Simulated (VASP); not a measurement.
These are modified Becke-Johnson potential (mBJ), VASP's LDA PAW potentials (set 64) (plane waves; VASP) values and carry that method's errors.

A VASP calculation is set up with these files.

KPOINTS:
```
Automatic mesh
0
gamma
7 7 5
```

KPOINTS_OPT:
```
k-points along high-symmetry lines
15
Line-mode
Reciprocal
  0.000000   0.000000   0.000000 ! GAMMA
  0.500000   0.500000   0.000000 ! S

  0.000000   0.000000   0.000000 ! GAMMA
  0.000000   0.000000   0.500000 ! Z

  0.000000   0.000000   0.000000 ! GAMMA
  0.500000   0.000000   0.000000 ! X

  0.000000   0.000000   0.000000 ! GAMMA
  0.000000   0.500000   0.000000 ! Y

  0.000000   0.000000   0.000000 ! GAMMA
  0.500000   0.000000   0.500000 ! U

  0.000000   0.000000   0.000000 ! GAMMA
  0.000000   0.500000   0.500000 ! T

  0.500000   0.500000   0.000000 ! S
  0.500000   0.500000   0.500000 ! R

  0.000000   0.000000   0.500000 ! Z
  0.500000   0.500000   0.500000 ! R
```

### INCAR
```
ENCUT  =  520
ALGO  =  Normal   # blocked Davidson
ISIF  =  0
ISMEAR  =  0
LMIXTAU  =  T
LASPH  =  T   # aspherical one-centre terms
METAGGA  =  MBJ
LREAL  =  F
SIGMA  =  0.05
LCHARG  =  F
LWAVE  =  F
EDIFF  =  1E-6   # SCF stop (eV)
NELM  =  200   # most electronic steps
LORBIT  =  11   # lm-projected
SYSTEM  =  SiC
PREC  =  Accurate
```

### POSCAR
```
SiC
1.0
  3.0639119773   0.0000000000   0.0000000000
  0.0000000000   3.0639119773   0.0000000000
  0.0000000000   0.0000000000   4.3295926339
Si C
2 2
Cartesian
  0.0000000000   0.0000000000   0.0000000000
  1.5319559887   1.5319559887   2.1647963169
  1.5319559887   0.0000000000   1.0823981585
  0.0000000000   1.5319559887   3.2471944754
```

POTCAR, in this order: Si C (LDA.64 set). Program: vasp_std. Read from the step before: WAVECAR.

The resulting files:

File OSZICAR:
```
       N       E                     dE             d eps       ncg     rms          rms(c)
DAV:   1    -0.365745728235E+02   -0.36575E+02   -0.40911E+00   720   0.212E+01    0.380E+00
DAV:   2    -0.366828686492E+02   -0.10830E+00   -0.16697E+00   720   0.143E+01    0.325E+00
DAV:   3    -0.363078917188E+02    0.37498E+00   -0.40170E-02   928   0.164E+00    0.238E+00
DAV:   4    -0.353684998378E+02    0.93939E+00   -0.14017E-01   720   0.342E+00    0.909E-01
DAV:   5    -0.350197293330E+02    0.34877E+00   -0.79205E-02   788   0.211E+00    0.429E-01
DAV:   6    -0.349081356225E+02    0.11159E+00   -0.38364E-03   856   0.605E-01    0.194E-01
DAV:   7    -0.348099895322E+02    0.98146E-01   -0.13052E-02   728   0.101E+00    0.119E-01
DAV:   8    -0.347890310167E+02    0.20959E-01   -0.15197E-03   772   0.336E-01    0.656E-02
DAV:   9    -0.348148286512E+02   -0.25798E-01   -0.16965E-04   872   0.107E-01    0.725E-02
DAV:  10    -0.348080333188E+02    0.67953E-02   -0.49902E-05   744   0.622E-02    0.409E-02
DAV:  11    -0.347921344319E+02    0.15899E-01   -0.63425E-05   892   0.664E-02    0.744E-03
DAV:  12    -0.347847492832E+02    0.73851E-02   -0.88439E-06   820   0.314E-02    0.106E-02
DAV:  13    -0.347883303510E+02   -0.35811E-02   -0.11250E-05   736   0.327E-02    0.684E-03
DAV:  14    -0.347856715454E+02    0.26588E-02   -0.15118E-06   496   0.125E-02    0.846E-04
DAV:  15    -0.347854521173E+02    0.21943E-03   -0.25609E-07   384   0.523E-03    0.882E-04
DAV:  16    -0.347849203333E+02    0.53178E-03   -0.38052E-08   388   0.197E-03    0.778E-04
DAV:  17    -0.347850956207E+02   -0.17529E-03   -0.68947E-08   388   0.242E-03    0.277E-04
DAV:  18    -0.347850564477E+02    0.39173E-04   -0.81423E-09   388   0.841E-04    0.138E-04
DAV:  19    -0.347849326091E+02    0.12384E-03   -0.12550E-09   388   0.335E-04    0.183E-04
DAV:  20    -0.347849153980E+02    0.17211E-04   -0.21666E-09   388   0.480E-04    0.168E-04
DAV:  21    -0.347849374594E+02   -0.22061E-04   -0.25799E-10   392   0.157E-04    0.127E-04
DAV:  22    -0.347849571534E+02   -0.19694E-04   -0.25179E-10   392   0.135E-04    0.622E-05
DAV:  23    -0.347849729273E+02   -0.15774E-04   -0.14694E-10   388   0.991E-05    0.232E-05
DAV:  24    -0.347849784071E+02   -0.54798E-05   -0.15565E-11   388   0.361E-05    0.205E-05
DAV:  25    -0.347849849677E+02   -0.65606E-05   -0.48951E-12   388   0.213E-05    0.816E-06
DAV:  26    -0.347849844350E+02    0.53270E-06   -0.51650E-12   396   0.207E-05
   1 F= -.34784984E+02 E0= -.34784984E+02  d E =-.697870E-11
       N       E                     dE             ncg
       N       E                     dE             ncg
       N       E                     dE             ncg
       N       E                     dE             ncg
```

File OUTCAR:
```
------------------------ aborting loop because EDIFF is reached ----------------------------------------
  volume of cell :       40.64
      direct lattice vectors                 reciprocal lattice vectors
     3.063911977  0.000000000  0.000000000     0.326380133  0.000000000  0.000000000
     0.000000000  3.063911977  0.000000000     0.000000000  0.326380133  0.000000000
     0.000000000  0.000000000  4.329592634     0.000000000  0.000000000  0.230968612
  FREE ENERGIE OF THE ION-ELECTRON SYSTEM (eV)
  ---------------------------------------------------
  free  energy   TOTEN  =       -34.7849844350 eV

  energy  without entropy=      -34.7849844350  energy(sigma->0) =      -34.78498444

     CMBJ =    1.0000

     CMBJA=   -0.0120

     CMBJB=    1.0230

     CMBJE=    0.5000

    CMBJ =    1.2108

 total charge

# of ion       s       p       d       tot
------------------------------------------
    1        0.631   0.949   0.000   1.580
    2        0.631   0.949   0.000   1.580
    3        0.873   1.746   0.000   2.619
    4        0.873   1.746   0.000   2.619
--------------------------------------------------
tot          3.007   5.390   0.000   8.397
```
(Selected blocks of OUTCAR.)

### OUTCAR
```
 val. band max:        8.2552726495   @ k =   0.0000   0.0000   0.0000

 cond. band min:      10.5785464537   @ k =   0.0000   0.0000   0.0000


 Fermi energy:         8.4622379802

 k-point     1 :       0.0000    0.0000    0.0000
  band No.  band energies     occupation
      1      -7.4298      2.00000
      2      -2.6350      2.00000
      3       0.5674      2.00000
      4       5.0416      2.00000
      5       5.0416      2.00000
      6       8.2488      2.00000
      7       8.2488      2.00000
      8       8.2553      2.00000
      9      10.5785      0.00000
     10      13.4266      0.00000
     11      15.4638      0.00000
     12      16.3867      0.00000

 k-point     2 :       0.1429    0.0000    0.0000
  band No.  band energies     occupation
      1      -7.1662      2.00000
      2      -2.5865      2.00000
      3       0.7672      2.00000
      4       3.8929      2.00000
      5       5.2406      2.00000
      6       7.1278      2.00000
      7       7.7416      2.00000
      8       8.2058      2.00000
      9      11.4339      0.00000
     10      14.6833      0.00000
     11      15.8614      0.00000
     12      16.3884      0.00000

 k-point     3 :       0.2857    0.0000    0.0000
  band No.  band energies     occupation
      1      -6.3934      2.00000
      2      -2.7559      2.00000
      3       1.1745      2.00000
      4       2.7217      2.00000
      5       5.0382      2.00000
      6       5.8029      2.00000
      7       6.4154      2.00000
      8       7.9814      2.00000
      9      12.6098      0.00000
     10      16.3054      0.00000
     11      16.5801      0.00000
     12      17.1137      0.00000

 k-point     4 :       0.4286    0.0000    0.0000
  band No.  band energies     occupation
      1      -5.1835      2.00000
      2      -3.7626      2.00000
      3       1.7297      2.00000
      4       3.0935      2.00000
      5       3.3397      2.00000
      6       4.7865      2.00000
...
```

mBJ is a potential without an energy functional, so only the levels count.

The compound is SiC in the zinc blende structure. This cell is a film held at an in-plane strain of +0 % and +0 %, modelled as a bulk crystal without a surface. The four-atom cell folds an X point of the primitive zinc blende zone onto Γ, so the conduction band minimum listed at Γ is really the one at X: the gap is indirect.
